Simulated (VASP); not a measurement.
# CuS (zincblende type) (F-43m) in VASP: notebook

Runs on CuS (zincblende type). Level: PBEsol. Tasks: single point.

Program: VASP 6.6.1. These are calculated values, not measurements. Logs are shortened: lines on timing, memory, paths and dates and some standing lists are left out, and cuts for length are marked.

**1. The cell of the first run**

The structure is cubic, space group F-43m (No. 216). The conventional cell has a = 4.656 Å, b = 4.656 Å, c = 4.656 Å, α = 90.00°, β = 90.00°, γ = 90.00°. Within 2.7 Å of Cu (site symmetry -43m) lie 4 S at 2.02 Å. Within 2.7 Å of S (site symmetry -43m) lie 4 Cu at 2.02 Å.

**2. Single point, PBEsol (12.62 Å³/atom)**

Contents of INCAR:

```
ALGO = Normal
EDIFF = 1E-6
ENCUT = 520
GGA = PS
ISIF = 2
ISMEAR = -1
LASPH = True
LCHARG = True
LELF = True
LREAL = False
LVHAR = True
LWAVE = False
NBANDS = 16
NELM = 60
PREC = Accurate
SIGMA = 0.05
```

Contents of KPOINTS:

```
k-points
0
Gamma
  14 14 14
```

Contents of POSCAR:

```
CuS
1.0
    0.0000000000      2.3281786994      2.3281786994
    2.3281786994      0.0000000000      2.3281786994
    2.3281786994      2.3281786994      0.0000000000
Cu S
1 1
Direct
    0.0000000000      0.0000000000      0.0000000000
    0.2500000000      0.2500000000      0.2500000000
```

Potentials or basis: VASP PAW PBE potentials, release 64 (Cu, S).

Launch:

```
cat potpaw_PBE.64/Cu/POTCAR potpaw_PBE.64/S/POTCAR > POTCAR
mpirun -np 1 vasp_std > vasp.out
```

OUTCAR:

```text
EDIFF = 1E-6
   ENCUT = 520
   GGA = PS
   ISIF = 2
   ISMEAR = -1
   LASPH = True
   LREAL = False
   NELM = 60
   PREC = Accurate

 ion  position               nearest neighbor table
   1  0.000  0.000  0.000-   2 2.02   2 2.02   2 2.02   2 2.02
   2  0.250  0.250  0.250-   1 2.02   1 2.02   1 2.02   1 2.02

  LATTYP: Found a face centered cubic cell.
 ALAT       =     4.6563573988

  Lattice vectors:

 A1 = (   0.0000000000,   2.3281786994,   2.3281786994)
 A2 = (   2.3281786994,   0.0000000000,   2.3281786994)
 A3 = (   2.3281786994,   2.3281786994,   0.0000000000)

Analysis of symmetry for initial positions (statically):
=====================================================================
 Subroutine PRICEL returns:
 Original cell was already a primitive cell.

 Routine SETGRP: Setting up the symmetry group for a
 face centered cubic supercell.

 Subroutine GETGRP returns: Found 24 space group operations
 (whereof 24 operations were pure point group operations)
 out of a pool of 48 trial point group operations.

The static configuration has the point symmetry T_d .

Analysis of symmetry for dynamics (positions and initial velocities):
=====================================================================
 Subroutine PRICEL returns:
 Original cell was already a primitive cell.

 Routine SETGRP: Setting up the symmetry group for a
 face centered cubic supercell.

 Subroutine GETGRP returns: Found 24 space group operations
 (whereof 24 operations were pure point group operations)
 out of a pool of 48 trial point group operations.

The dynamic configuration has the point symmetry T_d .

 Subroutine INISYM returns: Found 24 space group operations
 (whereof 24 operations are pure point group operations),
 and found     1 'primitive' translations

----------------------------------------------------------------------------------------

                                     Primitive cell

  volume of cell :      25.2394

  direct lattice vectors                    reciprocal lattice vectors
     0.000000000  2.328178699  2.328178699    -0.214760147  0.214760147  0.214760147
     2.328178699  0.000000000  2.328178699     0.214760147 -0.214760147  0.214760147
     2.328178699  2.328178699  0.000000000     0.214760147  0.214760147 -0.214760147

  length of vectors
     3.292541892  3.292541892  3.292541892     0.371975486  0.371975486  0.371975486

  position of ions in fractional coordinates (direct lattice)
     0.000000000  0.000000000  0.000000000
     0.250000000  0.250000000  0.250000000

  ion indices of the primitive-cell ions
   primitive index   ion index
                 1           1
                 2           2

----------------------------------------------------------------------------------------

 KPOINTS: k-points

Automatic generation of k-mesh.
 Grid dimensions read from file:
 generate k-points for:   14   14   14

 Generating k-lattice:

  Cartesian coordinates                     Fractional coordinates (reciprocal lattice)
    -0.015340011  0.015340011  0.015340011     0.071428571  0.000000000  0.000000000
     0.015340011 -0.015340011  0.015340011     0.000000000  0.071428571  0.000000000
     0.015340011  0.015340011 -0.015340011     0.000000000  0.000000000  0.071428571

  Length of vectors
     0.026569678  0.026569678  0.026569678

  Shift w.r.t. Gamma in fractional coordinates (k-lattice)
     0.000000000  0.000000000  0.000000000

 Subroutine IBZKPT returns following result:
 ===========================================

 Found    104 irreducible k-points:

 Following reciprocal coordinates:
            Coordinates               Weight
  0.000000  0.000000  0.000000      1.000000
  0.071429  0.000000  0.000000      8.000000
  0.142857  0.000000  0.000000      8.000000
  0.214286  0.000000  0.000000      8.000000
  0.285714  0.000000  0.000000      8.000000
  0.357143  0.000000  0.000000      8.000000
[... 16 lines left out ...]
  0.214286  0.142857  0.000000     24.000000
  0.285714  0.142857  0.000000     24.000000
 [... further k-points ...]
   k-points           NKPTS =    104   k-points in BZ     NKDIM =    104   number of bands    NBANDS=     16
   number of dos      NEDOS =    301   number of ions     NIONS =      2
   total plane-waves  NPLWV =  13824
   dimension x,y,z NGX =    24 NGY =   24 NGZ =   24
   dimension x,y,z NGXF=    48 NGYF=   48 NGZF=   48
   ions per type =               1   1
   NGX,Y,Z   is equivalent  to a cutoff of  12.12, 12.12, 12.12 a.u.
   NGXF,Y,Z  is equivalent  to a cutoff of  24.24, 24.24, 24.24 a.u.
 SYSTEM =  unknown system
   PREC   = accura    normal or accurate (medium, high low for compatibility)
   ISTART =      0    job   : 0-new  1-cont  2-samecut
   ICHARG =      2    charge: 1-file 2-atom 10-const
   ISPIN  =      1    spin polarized calculation?
   LNONCOLLINEAR =      F non collinear calculations
   LSORBIT =      F    spin-orbit coupling
   LASPH  =      T    aspherical Exc in radial PAW
   ENCUT  =  520.0 eV  38.22 Ry    6.18 a.u.   6.12  6.12  6.12*2*pi/ulx,y,z
   NELM   =     60;   NELMIN=  2; NELMDL= -5     # of ELM steps
   EDIFF  = 0.1E-05   stopping-criterion for ELM
   LREAL  =      F    real-space projection
   EDIFFG = 0.1E-04   stopping-criterion for IOM
   NSW    =      0    number of steps for IOM
   IBRION =     -1    ionic relax: 0-MD 1-quasi-New 2-CG
   NFREE  =      0    steps in history (QN), initial steepest desc. (CG)
   ISIF   =      2    stress and relaxation
   ISYM   =      2    0-nonsym 1-usesym 2-fastsym
   POTIM  = 0.5000    time-step for ionic-motion
   TEBEG  =    0.0;   TEEND  =   0.0 temperature during run
   PSTRESS=    0.0 pullay stress
   NELECT =      17.0000    total number of electrons
   NUPDOWN=      -1.0000    fix difference up-down
   EMIN   =  10.00;   EMAX   =-10.00  energy-range for DOS
   EFERMI =   0.00;   METHOD = LEGACY
   ISMEAR =    -1;   SIGMA  =   0.05  broadening in eV -4-tet -1-fermi 0-gaus
   EFERMI_NEDOS =   21; number of points for ismear=-14 and -15
   IALGO  =     38    algorithm
   IMIX   =      4    mixing-type and parameters
     AMIX     =   0.40;   BMIX     =  1.00
     AMIX_MAG =   1.60;   BMIX_MAG =  1.00
  volume/ion in A,a.u.               =      12.62        85.16
  Fermi-wavevector in a.u.,A,eV,Ry     =   1.435043  2.711838 28.019125  2.059348
  Thomas-Fermi vector in A             =   2.554385
   LORBIT       =      0    0 simple, 1 ext, 2 COOP (PROOUT), +10 PAW based schemes
   GGA     = PS    functional components
   LHFCALC =     F    Hartree Fock is set to
   AEXX    =    0.0000 exact exchange contribution
   IVDW    =     0    specifies the selected vdW correction
   LEPSILON=     F    determine dielectric tensor
   LRPA    =     F    only Hartree local field effects (RPA)
 non-spin polarized calculation
  energy-cutoff  :      520.00
  volume of cell :       25.24
 maximum number of plane-waves:       700
   NGX = 13   NGY = 13   NGZ = 13

 number of electron      16.9999989 magnetization

 Free energy of the ion-electron system (eV)
  ---------------------------------------------------
  ext. energy  EPLUGINS =         0.00000000
  ---------------------------------------------------
  free energy    TOTEN  =        -7.99825944 eV

  energy without entropy =       -7.98837214  energy(sigma->0) =       -7.99331579

 E-fermi :   8.5537     XC(G=0): -12.0835

 val. band max:        8.5456943779   @ k =   0.5000   0.1429   0.0714
 cond. band min:       8.5571511728   @ k =   0.2143   0.2143   0.0000
 fundamental gap:      0.0114567949
 Fermi energy:         8.5536928693

 k-point     1 :       0.0000    0.0000    0.0000
  band No.  band energies     occupation
      1      -7.7789      2.00000
      2       2.3020      2.00000
      3       2.3020      2.00000
      4       2.3020      2.00000
      5       4.3959      2.00000
      6       4.3959      2.00000
[... 8 lines left out ...]
     15      22.1076      0.00000
     16      24.5349      0.00000

 k-point     2 :       0.0714    0.0000    0.0000
  band No.  band energies     occupation
      1      -7.7058      2.00000
      2       2.2410      2.00000
      3       2.3216      2.00000
      4       2.3216      2.00000
      5       4.3890      2.00000
      6       4.3890      2.00000
[... 8 lines left out ...]
     15      21.7313      0.00000
     16      24.4480      0.00000

 k-point     3 :       0.1429    0.0000    0.0000
  band No.  band energies     occupation
      1      -7.4924      2.00000
      2       2.0654      2.00000
      3       2.3750      2.00000
      4       2.3750      2.00000
      5       4.3755      2.00000
      6       4.3755      2.00000
[... 8 lines left out ...]
     15      21.1352      0.00000
     16      24.0479      0.00000

 k-point     4 :       0.2143    0.0000    0.0000
  band No.  band energies     occupation
      1      -7.1584      2.00000
      2       1.7926      2.00000
      3       2.4465      2.00000
      4       2.4465      2.00000
      5       4.3724      2.00000
      6       4.3724      2.00000
[... 8 lines left out ...]
     15      20.9187      0.00000
     16      23.6306      0.00000
[... 324 lines left out ...]
 k-point    22 :       0.1429    0.1429    0.0000
  band No.  band energies     occupation
      1      -7.3966      2.00000
      2       1.9966      2.00000
      3       2.4098      2.00000
      4       2.4098      2.00000
      5       4.2579      2.00000
      6       4.4641      2.00000
[... 8 lines left out ...]
     15      22.2856      0.00000
     16      26.0002      0.00000

 k-point    23 :       0.2143    0.1429    0.0000
  band No.  band energies     occupation
      1      -7.1487      2.00000
      2       1.8158      2.00000
      3       2.4680      2.00000
      4       2.4768      2.00000
      5       4.2053      2.00000
      6       4.4929      2.00000
[... 8 lines left out ...]
     15      22.2525      0.00000
     16      25.8323      0.00000

 k-point    24 :       0.2857    0.1429    0.0000
  band No.  band energies     occupation
      1      -6.7965      2.00000
      2       1.5785      2.00000
      3       2.5138      2.00000
      4       2.5553      2.00000
      5       4.1919      2.00000
      6       4.5220      2.00000
[... 8 lines left out ...]
     15      22.4297      0.00000
     16      25.3747      0.00000

 [... further k-points ...]

------------------------ aborting loop because EDIFF is reached ----------------------------------------

  FORCE on cell =-STRESS in cart. coord.  units (eV):
  Direction    XX          YY          ZZ          XY          YZ          ZX
  --------------------------------------------------------------------------------------
  -------------------------------------------------------------------------------------
  Total        8.6882413      8.6882413      8.6882413      0.0000000     -0.0000000      0.0000000
  in kB      551.5228702    551.5228702    551.5228702      0.0000000     -0.0000000      0.0000000
  external PRESSURE =     551.5228702 kB  Pullay stress =       0.0000000 kB

 VOLUME and BASIS-vectors are now :
 -----------------------------------------------------------------------------
  energy-cutoff  :      520.00
  volume of cell :       25.24
      direct lattice vectors                 reciprocal lattice vectors
     0.000000000  2.328178699  2.328178699    -0.214760147  0.214760147  0.214760147
     2.328178699  0.000000000  2.328178699     0.214760147 -0.214760147  0.214760147
     2.328178699  2.328178699  0.000000000     0.214760147  0.214760147 -0.214760147

 POSITION                                       TOTAL-FORCE (eV/Angst)
 -----------------------------------------------------------------------------------
      0.00000      0.00000      0.00000        -0.000000     -0.000000     -0.000000
      1.16409      1.16409      1.16409         0.000000      0.000000      0.000000
 -----------------------------------------------------------------------------------
    total drift:                                0.000004      0.000004      0.000004

  FREE ENERGIE OF THE ION-ELECTRON SYSTEM (eV)
  ---------------------------------------------------
  free  energy   TOTEN  =        -7.9982594393 eV

  energy  without entropy=       -7.9883721416  energy(sigma->0) =       -7.99331579
```

Run time: 38 s. Hardware: 1 thread of Intel Xeon 8259CL, shared host; peak memory 0.17 GiB.

What came out:

```
Free energy            : -7.9983 eV
Pressure               : 55.2 GPa
Band gap on the k mesh : zero (an odd number of electrons rules out a gap without spin polarisation)
```

Caveat: the cell stands under pressure; the PAW data sets were made with another functional, which shifts forces and pressure a little. With open d or f shells a metallic result of PBEsol can be an artefact of self-interaction; +U or a hybrid may open a gap.

**3. Single point, PBEsol (14.30 Å³/atom)**

This run uses another cell than the first one, of 14.30 Å³/atom.

Contents of INCAR:

```
PREC     = Accurate       # precision mode
ENCUT    = 520            # plane-wave cutoff, eV
EDIFF    = 1E-6           # SCF threshold, eV
ISMEAR   = -1             # smearing method
SIGMA    = 0.05           # smearing width, eV
LREAL    = False          # projectors in reciprocal space
LASPH    = True           # aspherical terms in the spheres
NELM     = 100            # most SCF steps
ALGO     = Normal         # electronic algorithm
ISIF     = 2              # what is computed and relaxed
LWAVE    = False          # write WAVECAR
LCHARG   = False          # write CHGCAR
GGA      = PS             # functional
NBANDS   = 16             # bands
```

Contents of KPOINTS:

```
Automatic mesh
0
Gamma
  14 14 14
```

Contents of POSCAR:

```
CuS
1.0
    0.0000000000      2.4273674968      2.4273674968
    2.4273674968      0.0000000000      2.4273674968
    2.4273674968      2.4273674968      0.0000000000
Cu S
1 1
Direct
    0.0000000000      0.0000000000      0.0000000000
    0.2500000000      0.2500000000      0.2500000000
```

Potentials or basis: VASP PAW PBE potentials, release 64 (Cu, S).

Launch:

```
cat potpaw_PBE.64/Cu/POTCAR potpaw_PBE.64/S/POTCAR > POTCAR
mpirun -np 1 vasp_std > vasp.out
```

It took 99 s on 1 thread of Intel Xeon 8259CL, shared host; peak memory 0.19 GiB.

It converged, with:

| Quantity | Value |
| --- | --- |
| Free energy | -8.7955 eV |
| Pressure | 23.6 GPa |
| Band gap on the k mesh | zero (an odd number of electrons rules out a gap without spin polarisation) |

Levels at points of the mesh, in eV from the Fermi level:
| k point | band 6 | band 7 | band 8 | band 9 | band 10 | band 11 | band 12 | band 13 |
| --- | --- | --- | --- | --- | --- | --- | --- | --- |
| (0.00, 0.00, 0.00) | -3.47 | 1.70 | 1.70 | 1.70 | 4.47 | 7.23 | 7.23 | 7.23 |
| (0.50, 0.00, 0.00) | -3.36 | -3.14 | 0.16 | 0.16 | 5.10 | 7.82 | 7.82 | 10.55 |
| (0.50, 0.50, 0.00) | -3.18 | -2.85 | -2.03 | -2.03 | 4.00 | 5.20 | 14.48 | 14.54 |

Caveat: the cell stands under pressure; the PAW data sets were made with another functional, which shifts forces and pressure a little. With open d or f shells a metallic result of PBEsol can be an artefact of self-interaction; +U or a hybrid may open a gap.

**4. Single point, PBEsol (14.30 Å³/atom)**

This run uses another cell than the first one, of 14.30 Å³/atom.

Contents of INCAR:

```
SYSTEM = CuS
PREC = Accurate
ENCUT = 520
EDIFF = 1E-7
ISMEAR = -1
SIGMA = 0.05
LREAL = .FALSE.
LASPH = .TRUE.
NELM = 80
ALGO = Normal
ISIF = 2
LWAVE = .FALSE.
LCHARG = .FALSE.
GGA = PS
NBANDS = 16
```

Contents of KPOINTS:

```
Automatic mesh
0
G
  14 14 14
  0 0 0
```

POSCAR is that of step 3.

Launch:

```
cat potpaw_PBE.64/Cu/POTCAR potpaw_PBE.64/S/POTCAR > POTCAR
mpirun -np 1 vasp_std > vasp.out
```

Run time: 91 s. Hardware: 1 thread of Intel Xeon 8259CL, shared host; peak memory 0.19 GiB.

Results (log left out):

| Item | Value |
| --- | --- |
| Free energy | -8.7955 eV |
| Pressure | 23.6 GPa |
| Band gap on the k mesh | zero (an odd number of electrons rules out a gap without spin polarisation) |

Levels at points of the mesh, in eV from the Fermi level:
| k point | band 7 | band 8 | band 9 | band 10 | band 11 | band 12 |
| --- | --- | --- | --- | --- | --- | --- |
| (0.00, 0.00, 0.00) | 1.70 | 1.70 | 1.70 | 4.47 | 7.23 | 7.23 |
| (0.50, 0.00, 0.00) | -3.14 | 0.16 | 0.16 | 5.10 | 7.82 | 7.82 |
| (0.50, 0.50, 0.00) | -2.85 | -2.03 | -2.03 | 4.00 | 5.20 | 14.48 |

Caveat: the cell stands under pressure; the PAW data sets were made with another functional, which shifts forces and pressure a little. With open d or f shells a metallic result of PBEsol can be an artefact of self-interaction; +U or a hybrid may open a gap.
